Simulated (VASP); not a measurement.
# ZrS2 in VASP: further runs, part 2 of 2

VASP 6.6.1. Earlier steps stand in the parts before.

## Step 3: Single point, HSE06

POSCAR reads:

```
ZrS2
1.0
    3.6524430933      0.0000000000      0.0000000000
   -1.8262215466      3.1631085046      0.0000000000
    0.0000000000      0.0000000000     29.0000000000
Zr S
1 2
Direct
    0.0000000000      0.0000000000      0.5000000000
    0.3333333333      0.6666666667      0.5502050020
    0.6666666667      0.3333333333      0.4497949980
```

INCAR.step1 reads:

```
SYSTEM = ZrS2
PREC = Accurate
ENCUT = 520
EDIFF = 1E-5
ISMEAR = 0
SIGMA = 0.01
LREAL = .FALSE.
LASPH = .TRUE.
NELM = 80
ALGO = Normal
ISIF = 2
LWAVE = .TRUE.
LCHARG = .FALSE.
LDIPOL = .TRUE.
IDIPOL = 3
DIPOL = 0.5 0.5 0.500
NBANDS = 19
GGA = PE
LUSENCCL = .FALSE.
```

INCAR.step2 reads:

```
SYSTEM = ZrS2
PREC = Accurate
ENCUT = 520
EDIFF = 1E-6
ISMEAR = 0
SIGMA = 0.01
LREAL = .FALSE.
LASPH = .TRUE.
NELM = 80
ALGO = Normal
ISIF = 2
LWAVE = .FALSE.
LCHARG = .FALSE.
LDIPOL = .TRUE.
IDIPOL = 3
DIPOL = 0.5 0.5 0.500
GGA = PE
LHFCALC = .TRUE.
HFSCREEN = 0.2079
PRECFOCK = Normal
NBANDS = 19
ISTART = 1
LUSENCCL = .FALSE.
```

KPOINTS reads:

```
regular mesh
0
G
  6 6 1
  0 0 0
```

Potentials or basis: VASP PAW PBE potentials, release 64 (Zr_sv, S).

Launch:

```
> cat potpaw_PBE.64/Zr_sv/POTCAR potpaw_PBE.64/S/POTCAR > POTCAR
> cp INCAR.step1 INCAR
> mpirun -np 1 vasp_std > vasp.out
> cp INCAR.step2 INCAR
> mpirun -np 1 vasp_std > vasp.out
```

OUTCAR:

```text
SYSTEM = ZrS2
   PREC = Accurate
   ENCUT = 520
   EDIFF = 1E-6
   ISMEAR = 0
   LREAL = .FALSE.
   LASPH = .TRUE.
   NELM = 80
   ISIF = 2
   GGA = PE
   LHFCALC = .TRUE.
   HFSCREEN = 0.2079
   PRECFOCK = Normal
   ISTART = 1

 ion  position               nearest neighbor table
   1  0.000  0.000  0.500-   2 2.56   3 2.56   2 2.56   3 2.56   3 2.56   2 2.56
   2  0.333  0.667  0.550-   1 2.56   1 2.56   1 2.56
   3  0.667  0.333  0.450-   1 2.56   1 2.56   1 2.56

  LATTYP: Found a hexagonal cell.
 ALAT       =     3.6524430933
 C/A-ratio  =     7.9398909878

  Lattice vectors:

 A1 = (   3.6524430933,   0.0000000000,   0.0000000000)
 A2 = (  -1.8262215466,   3.1631085046,   0.0000000000)
 A3 = (   0.0000000000,   0.0000000000,  29.0000000000)

Analysis of symmetry for initial positions (statically):
=====================================================================
 Subroutine PRICEL returns:
 Original cell was already a primitive cell.

 Routine SETGRP: Setting up the symmetry group for a
 hexagonal supercell.

 Subroutine GETGRP returns: Found 12 space group operations
 (whereof 12 operations were pure point group operations)
 out of a pool of 24 trial point group operations.

The static configuration has the point symmetry D_3d.

Analysis of symmetry for dynamics (positions and initial velocities):
=====================================================================
 Subroutine PRICEL returns:
 Original cell was already a primitive cell.

 Routine SETGRP: Setting up the symmetry group for a
 hexagonal supercell.

 Subroutine GETGRP returns: Found 12 space group operations
 (whereof 12 operations were pure point group operations)
 out of a pool of 24 trial point group operations.

The dynamic configuration has the point symmetry D_3d.

 Subroutine INISYM returns: Found 12 space group operations
 (whereof 12 operations are pure point group operations),
[... 109 lines left out ...]
   NKREDX  =     1    reduce k-point grid by
   NKREDY  =     1    reduce k-point grid by
   NKREDZ  =     1    reduce k-point grid by
   AEXX    =    0.2500 exact exchange contribution
   HFSCREEN=    0.2079 screening length (either q_TF or 0.3 A-1)
   HFSCREENC=   0.2079 screening length for correlation (either q_TF or 0.3 A-1)
   ENCUTFOCK=  -1.0 apply spherical cutoff to Coloumb kernel
   IVDW    =     0    specifies the selected vdW correction
   LEPSILON=     F    determine dielectric tensor
   LRPA    =     F    only Hartree local field effects (RPA)
 non-spin polarized calculation
 Gauss-broadening in eV      SIGMA  =   0.01
  energy-cutoff  :      520.00
  volume of cell :      335.04
 maximum number of plane-waves:      9057
 NGX is ok and might be reduce to    28
  NGX = 24; NGY = 24; NGZ =168

 number of electron      24.0000001 magnetization

 dipolmoment           0.000000      0.000000     -0.000000 electrons x Angstroem

 Free energy of the ion-electron system (eV)
  ---------------------------------------------------
  ext. energy  EPLUGINS =         0.00000000
  ---------------------------------------------------
  free energy    TOTEN  =       -25.43707421 eV

  energy without entropy =      -25.43707421  energy(sigma->0) =      -25.43707421

 E-fermi :  -4.7058     XC(G=0):  -1.8756

 val. band max:       -4.7701111961   @ k =   0.0000   0.0000   0.0000
 cond. band min:      -2.8535595192   @ k =   0.5000   0.0000   0.0000
 fundamental gap:      1.9165516770
 Fermi energy:        -4.7057803936

 k-point     1 :       0.0000    0.0000    0.0000
  band No.  band energies     occupation
      1     -57.0374      2.00000
      2     -33.7133      2.00000
      3     -33.5269      2.00000
      4     -33.5269      2.00000
      5     -18.5497      2.00000
      6     -17.2532      2.00000
[... 131 lines left out ...]
      6     -17.2271      2.00000
[... 11 lines left out ...]
     18       4.9500      0.00000
     19       5.3240      0.00000

------------------------ aborting loop because EDIFF is reached ----------------------------------------

 vacuum level on the upper side and lower side of the slab       (xc-potential included)         0.002         0.002

  FORCE on cell =-STRESS in cart. coord.  units (eV):
  Direction    XX          YY          ZZ          XY          YZ          ZX
  --------------------------------------------------------------------------------------
  -------------------------------------------------------------------------------------
  Total        0.2569198      0.2569198     -0.4619493      0.0000000      0.0000000      0.0000000
  in kB        1.2286061      1.2286061     -2.2090695      0.0000000      0.0000000      0.0000000
  external PRESSURE =       0.0827142 kB  Pullay stress =       0.0000000 kB

 VOLUME and BASIS-vectors are now :
 -----------------------------------------------------------------------------
  energy-cutoff  :      520.00
  volume of cell :      335.04
      direct lattice vectors                 reciprocal lattice vectors
     3.652443093  0.000000000  0.000000000     0.273789344  0.158072352 -0.000000000
    -1.826221547  3.163108505  0.000000000     0.000000000  0.316144703  0.000000000
     0.000000000  0.000000000 29.000000000     0.000000000 -0.000000000  0.034482759

 POSITION                                       TOTAL-FORCE (eV/Angst)
 -----------------------------------------------------------------------------------
      0.00000      0.00000     14.50000         0.000000      0.000000      0.000000
     -0.00000      2.10874     15.95595         0.000000     -0.000000     -0.141112
      1.82622      1.05437     13.04405        -0.000000      0.000000      0.141112
 -----------------------------------------------------------------------------------
    total drift:                                0.000000     -0.000000     -0.000001

  FREE ENERGIE OF THE ION-ELECTRON SYSTEM (eV)
  ---------------------------------------------------
  free  energy   TOTEN  =       -25.4370742108 eV

  energy  without entropy=      -25.4370742108  energy(sigma->0) =      -25.43707421

 vacuum level on the upper side and lower side of the slab         2.222         2.222
```

OSZICAR.step1:

```text
N       E                     dE             d eps       ncg     rms          rms(c)
DAV:   1     0.192048912190E+03    0.19205E+03   -0.96576E+03   314   0.913E+02
DAV:   2     0.783699907166E+00   -0.19127E+03   -0.18425E+03   371   0.218E+02
DAV:   3    -0.225993424022E+02   -0.23383E+02   -0.23317E+02   430   0.719E+01
[... 12 lines left out ...]
DAV:  16    -0.214183721830E+02   -0.10190E-03   -0.41688E-06   271   0.942E-03    0.340E-03
DAV:  17    -0.214184041742E+02   -0.31991E-04   -0.89773E-07   259   0.377E-03    0.319E-03
DAV:  18    -0.214184263394E+02   -0.22165E-04   -0.10493E-06   266   0.302E-03    0.119E-03
DAV:  19    -0.214184425674E+02   -0.16228E-04   -0.65496E-07   251   0.212E-03    0.516E-04
DAV:  20    -0.214184500079E+02   -0.74405E-05   -0.27721E-07   246   0.142E-03
   1 F= -.21418450E+02 E0= -.21418450E+02  d E =-.251230E-89
```

It took 1.9 min on 1 × NVIDIA H100 80GB with 1 thread of AMD EPYC 7R13 (Zen 3), shared host; peak memory 1.4 GiB.

What came out:

| Quantity | Value |
| --- | --- |
| Free energy | -25.4371 eV |
| Largest force | 0.141 eV/Å |
| Band gap on the k mesh | 1.92 eV (least direct gap 2.59 eV) |

Forces on the atoms (eV/Å):
```
Zr   0.000  0.000  0.000
S    0.000  0.000 -0.141
S    0.000  0.000  0.141
```

Levels at points of the mesh, in eV from the valence-band top:
| k point | band 8 | band 9 | band 10 | band 11 | band 12 | band 13 | band 14 | band 15 | band 16 | band 17 |
| --- | --- | --- | --- | --- | --- | --- | --- | --- | --- | --- |
| (0.00, 0.00, 0.00) | -2.91 | -2.91 | -0.94 | 0.00 | 0.00 | 2.59 | 2.59 | 3.58 | 6.27 | 6.27 |
| (0.50, 0.00, 0.00) | -3.13 | -2.69 | -2.50 | -1.33 | -1.07 | 1.92 | 4.54 | 4.89 | 6.73 | 7.28 |

Caveat: the PAW data sets were made with another functional, which shifts forces and pressure a little.
